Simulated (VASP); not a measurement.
Computed with LDA (Ceperley-Alder, Perdew-Zunger), VASP's LDA PAW potentials (set 64) (plane waves; VASP).

VASP input:

INCAR:
```
SYSTEM = SiRh
PREC = Accurate
ENCUT = 300
EDIFF = 1E-6
NELM = 100
ALGO = Normal
LREAL = .FALSE.
LASPH = .TRUE.
ISMEAR = -1
SIGMA = 0.136
LMAXMIX = 4
LWAVE = .FALSE.
LCHARG = .FALSE.
ISIF = 2
```

File KPOINTS:
```
Automatic mesh
0
gamma
 4 7 4
```

POSCAR:
```
SiRh
1
    5.6667140000     0.0000000000     0.0000000000
    0.0000000000     3.1537850000     0.0000000000
    0.0000000000     0.0000000000     6.5242690000
Si Rh
4 4
Direct
  0.1813380000   0.2611650000   0.4439090000
  0.8156380000   0.7657350000   0.5578540000
  0.3234230000   0.7411380000   0.9467250000
  0.6828390000   0.2410150000   0.0471560000
  0.0060990000   0.2389710000   0.8032220000
  0.9921050000   0.7398600000   0.2039020000
  0.4994750000   0.7594100000   0.2940240000
  0.4990840000   0.2527060000   0.7032090000
```

POTCAR, in this order: Si Rh_pv (LDA.64 set). Program: vasp_std.

The resulting files:

OUTCAR:
```
 ion  position               nearest neighbor table
   1  0.181  0.261  0.444-   6 2.43   8 2.47   6 2.51   5 2.55   7 2.58   7 2.59   2 2.70   2 2.72
  LATTYP: Found a simple orthorhombic cell.
 ALAT       =     3.1537850000
 B/A-ratio  =     1.7967978160
 C/A-ratio  =     2.0687107713
 Subroutine PRICEL returns:
 Original cell was already a primitive cell.
 Subroutine GETGRP returns: Found  1 space group operations
The static configuration has the point symmetry C_1 .
The dynamic configuration has the point symmetry C_1 .
 Subroutine INISYM returns: Found  1 space group operations
 Subroutine IBZKPT returns following result:
 Found     58 irreducible k-points:

 Following reciprocal coordinates:
            Coordinates               Weight
  0.000000  0.000000  0.000000      1.000000
  0.250000  0.000000  0.000000      2.000000
  0.500000  0.000000  0.000000      1.000000
  0.000000  0.142857  0.000000      2.000000
  0.250000  0.142857  0.000000      2.000000
 -0.250000  0.142857  0.000000      2.000000
  0.500000  0.142857  0.000000      2.000000
  0.000000  0.285714  0.000000      2.000000
...
```

OSZICAR:
```
       N       E                     dE             d eps       ncg     rms          rms(c)
DAV:   1     0.557408475195E+03    0.55741E+03   -0.33599E+04  6180   0.117E+03
DAV:   2    -0.390639413151E+02   -0.59647E+03   -0.57815E+03  5806   0.389E+02
DAV:   3    -0.668733851997E+02   -0.27809E+02   -0.27066E+02  6195   0.818E+01
DAV:   4    -0.674299470223E+02   -0.55656E+00   -0.55470E+00  6121   0.109E+01
DAV:   5    -0.674391178627E+02   -0.91708E-02   -0.91683E-02  6076   0.140E+00    0.218E+01
DAV:   6    -0.658062938714E+02    0.16328E+01   -0.20303E+01  5623   0.268E+01    0.699E+00
DAV:   7    -0.651664849915E+02    0.63981E+00   -0.45745E+00  5555   0.134E+01    0.596E+00
DAV:   8    -0.651032313599E+02    0.63254E-01   -0.83414E-01  5894   0.631E+00    0.231E+00
DAV:   9    -0.650448285997E+02    0.58403E-01   -0.46809E-01  6171   0.460E+00    0.817E-01
DAV:  10    -0.650408271511E+02    0.40014E-02   -0.29408E-02  6164   0.122E+00    0.429E-01
DAV:  11    -0.650409572525E+02   -0.13010E-03   -0.66289E-03  6280   0.689E-01    0.352E-01
DAV:  12    -0.650404152390E+02    0.54201E-03   -0.43881E-03  6236   0.548E-01    0.941E-02
DAV:  13    -0.650403822170E+02    0.33022E-04   -0.98678E-04  6337   0.277E-01    0.609E-02
DAV:  14    -0.650403316286E+02    0.50588E-04   -0.26583E-04  6342   0.156E-01    0.198E-02
DAV:  15    -0.650403276258E+02    0.40028E-05   -0.31752E-05  5930   0.358E-02    0.764E-03
DAV:  16    -0.650403272121E+02    0.41369E-06   -0.30868E-06  4016   0.162E-02
   1 F= -.65040327E+02 E0= -.64953815E+02  d E =-.173025E+00
```

OUTCAR:
```
------------------------ aborting loop because EDIFF is reached ----------------------------------------
  FORCE on cell =-STRESS in cart. coord.  units (eV):
  Direction    XX          YY          ZZ          XY          YZ          ZX
  --------------------------------------------------------------------------------------
  Total      -13.4462466    -10.9696050    -14.3948480      0.0120774     -0.0400798     -0.0409531
  in kB     -184.7636002   -150.7323032   -197.7982426      0.1659550     -0.5507327     -0.5627321
  external PRESSURE =    -177.7647153 kB  Pullay stress =       0.0000000 kB
  volume of cell :      116.60
      direct lattice vectors                 reciprocal lattice vectors
     5.666714000  0.000000000  0.000000000     0.176469114  0.000000000  0.000000000
     0.000000000  3.153785000  0.000000000     0.000000000  0.317079319  0.000000000
     0.000000000  0.000000000  6.524269000     0.000000000  0.000000000  0.153273876
  FREE ENERGIE OF THE ION-ELECTRON SYSTEM (eV)
  ---------------------------------------------------
  free  energy   TOTEN  =       -65.0403272121 eV

  energy  without entropy=      -64.8673025697  energy(sigma->0) =      -64.95381489
```
(Selected blocks of OUTCAR.)

File OUTCAR:
```
 val. band max:        9.9958077562   @ k =   0.0000   0.4286   0.2500

 cond. band min:      10.1397740438   @ k =   0.0000   0.0000   0.0000


 Fermi energy:        10.0303152205

 k-point     1 :       0.0000    0.0000    0.0000
  band No.  band energies     occupation
      1     -36.4010      2.00000
      2     -36.3670      2.00000
      3     -36.3324      2.00000
      4     -36.2838      2.00000
      5     -36.2573      2.00000
      6     -36.2254      2.00000
      7     -36.2002      2.00000
      8     -36.1449      2.00000
      9     -36.1182      2.00000
     10     -36.0758      2.00000
     11     -36.0653      2.00000
     12     -36.0486      2.00000
     13      -1.6879      2.00000
     14       0.1874      2.00000
     15       1.7630      2.00000
     16       2.7935      2.00000
     17       3.7337      2.00000
     18       4.2944      2.00000
     19       5.3700      2.00000
     20       5.7191      2.00000
     21       5.8484      2.00000
     22       5.9057      2.00000
     23       6.4600      2.00000
     24       6.5520      2.00000
     25       6.5932      2.00000
     26       6.7437      2.00000
     27       7.0953      2.00000
     28       7.3134      2.00000
     29       7.3754      2.00000
     30       7.4382      2.00000
     31       7.6640      2.00000
     32       7.7174      2.00000
     33       7.9274      2.00000
     34       8.3814      1.99999
     35       8.5588      1.99996
     36       8.8907      1.99954
     37       9.0464      1.99856
     38       9.5071      1.95822
     39      10.1398      0.61798
     40      11.8396      0.00000
     41      11.9522      0.00000
     42      12.3831      0.00000
     43      14.6365      0.00000
     44      14.8757      0.00000
     45      15.1070      0.00000

 k-point     2 :       0.2500    0.0000    0.0000
  band No.  band energies     occupation
      1     -36.3829      2.00000
      2     -36.3487      2.00000
      3     -36.3268      2.00000
...
```

At this cut-off the stress carries a Pulay error, which pulls relaxed volumes low.

The structure comes from a computed database's SiRh entry; how it stands against other phases isn't given here. The cell was not relaxed at this level, atoms are displaced from their ideal sites.
